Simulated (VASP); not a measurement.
# CdICl (R-3m) in VASP: single point with PBEsol

Aim: the single point of CdICl with PBEsol.

Everything below comes from runs of VASP 6.6.1. Logs are shortened: lines on timing, memory, paths and dates and some standing lists are left out, and cuts for length are marked.

### 1 The cell of the first run

Symmetry: R-3m, No. 166, trigonal system. The conventional cell has a = 4.096 Å, b = 4.096 Å, c = 39.625 Å, α = 90.00°, β = 90.00°, γ = 120.00°. Cd (site symmetry -3m) has 6 Cl at 2.70 Å within 3.6 Å. Cd (site symmetry -3m) has 6 I at 2.97 Å within 3.9 Å. Within 3.9 Å of I (site symmetry 3m) lie 3 Cd at 2.97 Å. Cl (site symmetry 3m) has 3 Cd at 2.70 Å and 3 Cl at 3.53 Å within 3.6 Å.

### 2 Single point, PBEsol

INCAR reads:

```
ALGO = Normal ; EDIFF = 1E-7
ENCUT = 520 ; GGA = PS
ISIF = 2 ; ISMEAR = 0
LASPH = T ; LCHARG = T
LELF = T ; LREAL = F
LVHAR = T ; LWAVE = F
NBANDS = 35 ; NELM = 80
PREC = Accurate ; SIGMA = 0.01
```

KPOINTS reads:

```
k-points
0
Gamma
  6 6 6
```

POSCAR reads:

```
CdICl
1.0
    4.0958198720      0.0000000000      0.0000000000
    2.0479099360      3.5470840580      0.0000000000
    2.0479099360      1.1823613530     13.2081895810
Cd I Cl
2 2 2
Direct
    0.0000000000      0.0000000000      0.0000000000
    0.5000000000      0.5000000000      0.5000000000
    0.2120362981      0.2120362981      0.3638911057
    0.7879637019      0.7879637019      0.6361088943
    0.6336099973      0.6336099973      0.0991700081
    0.3663900027      0.3663900027      0.9008299919
```

Potentials or basis: VASP PAW PBE potentials, release 64 (Cd, I, Cl).

Command:

```sh
$ cat potpaw_PBE.64/Cd/POTCAR potpaw_PBE.64/I/POTCAR potpaw_PBE.64/Cl/POTCAR > POTCAR
$ mpirun -np 1 vasp_std > vasp.out
```

OUTCAR:

```text
EDIFF = 1E-7
   ENCUT = 520
   GGA = PS
   ISIF = 2
   ISMEAR = 0
   LASPH = T
   LREAL = F
   NELM = 80
   PREC = Accurate

 ion  position               nearest neighbor table
   1  0.000  0.000  0.000-   5 2.70   6 2.70   5 2.70   6 2.70   5 2.70   6 2.70
   2  0.500  0.500  0.500-   3 2.97   4 2.97   4 2.97   3 2.97   3 2.97   4 2.97
   3  0.212  0.212  0.364-   2 2.97   2 2.97   2 2.97
   4  0.788  0.788  0.636-   2 2.97   2 2.97   2 2.97
   5  0.634  0.634  0.099-   1 2.70   1 2.70   1 2.70
   6  0.366  0.366  0.901-   1 2.70   1 2.70   1 2.70

  LATTYP: Found a trigonal (rhomboedric) cell.
 ALAT       =    13.4182035117
 COS(alpha) =     0.9534131922

  Lattice vectors:

 A1 = (  -2.0479099360,   1.1823613530,  13.2081895810)
 A2 = (   0.0000000000,  -2.3647227050,  13.2081895810)
 A3 = (   2.0479099360,   1.1823613530,  13.2081895810)

Analysis of symmetry for initial positions (statically):
=====================================================================
 Subroutine PRICEL returns:
 Original cell was already a primitive cell.

 Routine SETGRP: Setting up the symmetry group for a
 trigonal (rhombohedral) supercell.

 Subroutine GETGRP returns: Found 12 space group operations
 (whereof 12 operations were pure point group operations)
 out of a pool of 12 trial point group operations.

The static configuration has the point symmetry D_3d.

Analysis of symmetry for dynamics (positions and initial velocities):
=====================================================================
 Subroutine PRICEL returns:
 Original cell was already a primitive cell.

 Routine SETGRP: Setting up the symmetry group for a
 trigonal (rhombohedral) supercell.

 Subroutine GETGRP returns: Found 12 space group operations
 (whereof 12 operations were pure point group operations)
 out of a pool of 12 trial point group operations.

The dynamic configuration has the point symmetry D_3d.

 Subroutine INISYM returns: Found 12 space group operations
 (whereof 12 operations are pure point group operations),
 and found     1 'primitive' translations

----------------------------------------------------------------------------------------

                                     Primitive cell

  volume of cell :     191.8914

  direct lattice vectors                    reciprocal lattice vectors
     4.095819872  0.000000000  0.000000000     0.244151362 -0.140960855 -0.025236868
     2.047909936  3.547084058  0.000000000     0.000000000  0.281921709 -0.025236868
     2.047909936  1.182361353 13.208189581     0.000000000  0.000000000  0.075710603

  length of vectors
     4.095819872  4.095819872 13.418203512     0.283049023  0.283049023  0.075710603

  position of ions in fractional coordinates (direct lattice)
     0.000000000  0.000000000  0.000000000
     0.500000000  0.500000000  0.500000000
     0.212036298  0.212036298  0.363891106
     0.787963702  0.787963702  0.636108894
     0.633609997  0.633609997  0.099170008
     0.366390003  0.366390003  0.900829992

  ion indices of the primitive-cell ions
   primitive index   ion index
                 1           1
                 2           2
                 3           3
                 4           4
                 5           5
                 6           6

----------------------------------------------------------------------------------------

 KPOINTS: k-points

Automatic generation of k-mesh.
 Grid dimensions read from file:
 generate k-points for:    6    6    6

 Generating k-lattice:

  Cartesian coordinates                     Fractional coordinates (reciprocal lattice)
     0.040691894 -0.023493476 -0.004206145     0.166666667 -0.000000000  0.000000000
     0.000000000  0.046986952 -0.004206145     0.000000000  0.166666667  0.000000000
     0.000000000  0.000000000  0.012618434     0.000000000  0.000000000  0.166666667

  Length of vectors
     0.047174837  0.047174837  0.012618434

  Shift w.r.t. Gamma in fractional coordinates (k-lattice)
     0.000000000  0.000000000  0.000000000

 Subroutine IBZKPT returns following result:
 ===========================================

 Found     32 irreducible k-points:

 Following reciprocal coordinates:
            Coordinates               Weight
  0.000000  0.000000  0.000000      1.000000
  0.166667 -0.000000  0.000000      6.000000
  0.333333 -0.000000  0.000000      6.000000
  0.500000 -0.000000  0.000000      3.000000
  0.166667  0.166667  0.000000      6.000000
  0.333333  0.166667  0.000000     12.000000
[... 16 lines left out ...]
 -0.166667  0.500000  0.166667     12.000000
 -0.333333 -0.333333  0.166667      6.000000
 [... further k-points ...]
   k-points           NKPTS =     32   k-points in BZ     NKDIM =     32   number of bands    NBANDS=     35
   number of dos      NEDOS =    301   number of ions     NIONS =      6
   total plane-waves  NPLWV =  90000
   dimension x,y,z NGX =    30 NGY =   30 NGZ =  100
   dimension x,y,z NGXF=    60 NGYF=   60 NGZF=  200
   ions per type =               2   2   2
   NGX,Y,Z   is equivalent  to a cutoff of  12.18, 12.18, 12.39 a.u.
   NGXF,Y,Z  is equivalent  to a cutoff of  24.35, 24.35, 24.78 a.u.
 SYSTEM =  unknown system
   PREC   = accura    normal or accurate (medium, high low for compatibility)
   ISTART =      0    job   : 0-new  1-cont  2-samecut
   ICHARG =      2    charge: 1-file 2-atom 10-const
   ISPIN  =      1    spin polarized calculation?
   LNONCOLLINEAR =      F non collinear calculations
   LSORBIT =      F    spin-orbit coupling
   LASPH  =      T    aspherical Exc in radial PAW
   ENCUT  =  520.0 eV  38.22 Ry    6.18 a.u.   7.62  7.62 24.95*2*pi/ulx,y,z
   NELM   =     80;   NELMIN=  2; NELMDL= -5     # of ELM steps
   EDIFF  = 0.1E-06   stopping-criterion for ELM
   LREAL  =      F    real-space projection
   EDIFFG = 0.1E-05   stopping-criterion for IOM
   NSW    =      0    number of steps for IOM
   IBRION =     -1    ionic relax: 0-MD 1-quasi-New 2-CG
   NFREE  =      0    steps in history (QN), initial steepest desc. (CG)
   ISIF   =      2    stress and relaxation
   ISYM   =      2    0-nonsym 1-usesym 2-fastsym
   POTIM  = 0.5000    time-step for ionic-motion
   TEBEG  =    0.0;   TEEND  =   0.0 temperature during run
   PSTRESS=    0.0 pullay stress
   NELECT =      52.0000    total number of electrons
   NUPDOWN=      -1.0000    fix difference up-down
   EMIN   =  10.00;   EMAX   =-10.00  energy-range for DOS
   EFERMI =   0.00;   METHOD = LEGACY
   ISMEAR =     0;   SIGMA  =   0.01  broadening in eV -4-tet -1-fermi 0-gaus
   EFERMI_NEDOS =   21; number of points for ismear=-14 and -15
   IALGO  =     38    algorithm
   IMIX   =      4    mixing-type and parameters
     AMIX     =   0.40;   BMIX     =  1.00
     AMIX_MAG =   1.60;   BMIX_MAG =  1.00
  volume/ion in A,a.u.               =      31.98       215.82
  Fermi-wavevector in a.u.,A,eV,Ry     =   1.059394  2.001964 15.270024  1.122315
  Thomas-Fermi vector in A             =   2.194738
   LORBIT       =      0    0 simple, 1 ext, 2 COOP (PROOUT), +10 PAW based schemes
   GGA     = PS    functional components
   LHFCALC =     F    Hartree Fock is set to
   AEXX    =    0.0000 exact exchange contribution
   IVDW    =     0    specifies the selected vdW correction
   LEPSILON=     F    determine dielectric tensor
   LRPA    =     F    only Hartree local field effects (RPA)
 non-spin polarized calculation
 Gauss-broadening in eV      SIGMA  =   0.01
  energy-cutoff  :      520.00
  volume of cell :      191.89
 maximum number of plane-waves:      5204
   NGX = 15   NGY = 15   NGZ = 49

 number of electron      52.0000022 magnetization

 Free energy of the ion-electron system (eV)
  ---------------------------------------------------
  ext. energy  EPLUGINS =         0.00000000
  ---------------------------------------------------
  free energy    TOTEN  =       -14.60430565 eV

  energy without entropy =      -14.60430565  energy(sigma->0) =      -14.60430565

 E-fermi :   1.4909     XC(G=0):  -8.5674

 val. band max:        1.4300798901   @ k =   0.0000   0.0000   0.0000
 cond. band min:       2.8390654653   @ k =   0.0000   0.0000   0.0000
 fundamental gap:      1.4089855752
 Fermi energy:         1.4909365883

 k-point     1 :       0.0000    0.0000    0.0000
  band No.  band energies     occupation
      1     -13.8128      2.00000
      2     -13.2012      2.00000
      3     -10.9326      2.00000
      4     -10.4605      2.00000
      5      -6.8989      2.00000
      6      -6.8989      2.00000
[... 27 lines left out ...]
     34       8.0272      0.00000
     35       8.9439      0.00000

 k-point     2 :       0.1667   -0.0000    0.0000
  band No.  band energies     occupation
      1     -13.7257      2.00000
      2     -13.2195      2.00000
      3     -10.7814      2.00000
      4     -10.3986      2.00000
      5      -6.8594      2.00000
      6      -6.8001      2.00000
[... 27 lines left out ...]
     34       8.4515      0.00000
     35       8.6990      0.00000

 k-point     3 :       0.3333   -0.0000    0.0000
  band No.  band energies     occupation
      1     -13.5296      2.00000
      2     -13.2686      2.00000
      3     -10.4441      2.00000
      4     -10.2692      2.00000
      5      -6.8059      2.00000
      6      -6.6752      2.00000
[... 27 lines left out ...]
     34       8.2814      0.00000
     35       9.0912      0.00000
[... 723 lines left out ...]
 k-point    23 :      -0.1667    0.5000    0.1667
  band No.  band energies     occupation
      1     -13.4145      2.00000
      2     -13.3049      2.00000
      3     -10.2600      2.00000
      4     -10.1992      2.00000
      5      -6.7457      2.00000
      6      -6.6431      2.00000
[... 27 lines left out ...]
     34       8.5649      0.00000
     35       9.1499      0.00000

 k-point    24 :      -0.3333   -0.3333    0.1667
  band No.  band energies     occupation
      1     -13.5296      2.00000
      2     -13.2686      2.00000
      3     -10.4441      2.00000
      4     -10.2692      2.00000
      5      -6.8059      2.00000
      6      -6.6751      2.00000
[... 27 lines left out ...]
     34       8.4228      0.00000
     35       9.0779      0.00000

 [... further k-points ...]
[... 5 lines left out ...]
  --------------------------------------------------------------------------------------
  -------------------------------------------------------------------------------------
  Total       -1.4160870     -1.4160870     -0.9670855      0.0000000     -0.0000000     -0.0000000
  in kB      -11.8234685    -11.8234685     -8.0745783      0.0000000     -0.0000000     -0.0000000
  external PRESSURE =     -10.5738385 kB  Pullay stress =       0.0000000 kB

 VOLUME and BASIS-vectors are now :
 -----------------------------------------------------------------------------
  energy-cutoff  :      520.00
  volume of cell :      191.89
      direct lattice vectors                 reciprocal lattice vectors
     4.095819872  0.000000000  0.000000000     0.244151362 -0.140960855 -0.025236868
     2.047909936  3.547084058  0.000000000     0.000000000  0.281921709 -0.025236868
     2.047909936  1.182361353 13.208189581     0.000000000  0.000000000  0.075710603

 POSITION                                       TOTAL-FORCE (eV/Angst)
 -----------------------------------------------------------------------------------
      0.00000      0.00000      0.00000         0.000000      0.000000      0.000000
      4.09582      2.36472      6.60409         0.000000     -0.000000      0.000000
      2.04791      1.18236      4.80634         0.000000      0.000000      0.173140
      6.14373      3.54708      8.40185        -0.000000     -0.000000     -0.173140
      4.09582      2.36472      1.30986        -0.000000     -0.000000     -0.101708
      4.09582      2.36472     11.89833         0.000000      0.000000      0.101708
 -----------------------------------------------------------------------------------
    total drift:                               -0.000000      0.000000      0.000000

  FREE ENERGIE OF THE ION-ELECTRON SYSTEM (eV)
  ---------------------------------------------------
  free  energy   TOTEN  =       -14.6043056459 eV

  energy  without entropy=      -14.6043056459  energy(sigma->0) =      -14.60430565
```

Run time: 6.5 min. Hardware: 1 thread of Intel Xeon Platinum 8259CL at 2.50GHz (Skylake/Cascade Lake), shared host; peak memory 0.39 GiB.

Results:

```yaml
Free_energy: -14.6043 eV
Pressure: -1.1 GPa
Largest_force: 0.173 eV/Å
Band_gap_on_the_k_mesh: 1.41 eV
```

Forces on the atoms (eV/Å):
```
Cd   0.000  0.000  0.000
Cd   0.000  0.000  0.000
I    0.000  0.000  0.173
I    0.000  0.000 -0.173
Cl   0.000  0.000 -0.102
Cl   0.000  0.000  0.102
```

Levels at points of the mesh, in eV from the valence-band top:
| k point | band 24 | band 25 | band 26 | band 27 | band 28 | band 29 |
| --- | --- | --- | --- | --- | --- | --- |
| (0.00, 0.00, 0.00) | -0.30 | 0.00 | 0.00 | 1.41 | 3.11 | 3.97 |
| (0.50, 0.00, 0.00) | -1.41 | -0.78 | -0.38 | 2.14 | 2.57 | 4.76 |
| (0.50, 0.50, 0.00) | -1.42 | -0.80 | -0.37 | 2.14 | 2.62 | 4.61 |
| (0.00, 0.00, 0.50) | -0.30 | 0.00 | 0.00 | 1.60 | 2.90 | 4.04 |

Caveat: the PAW data sets were made with another functional, which shifts forces and pressure a little; spin-orbit coupling is left out, which moves the levels of the heavy elements; this functional lacks dispersion, which binds layers or chains, so the pressure and a relaxed spacing across them are unreliable. A k mesh can miss the band edges.
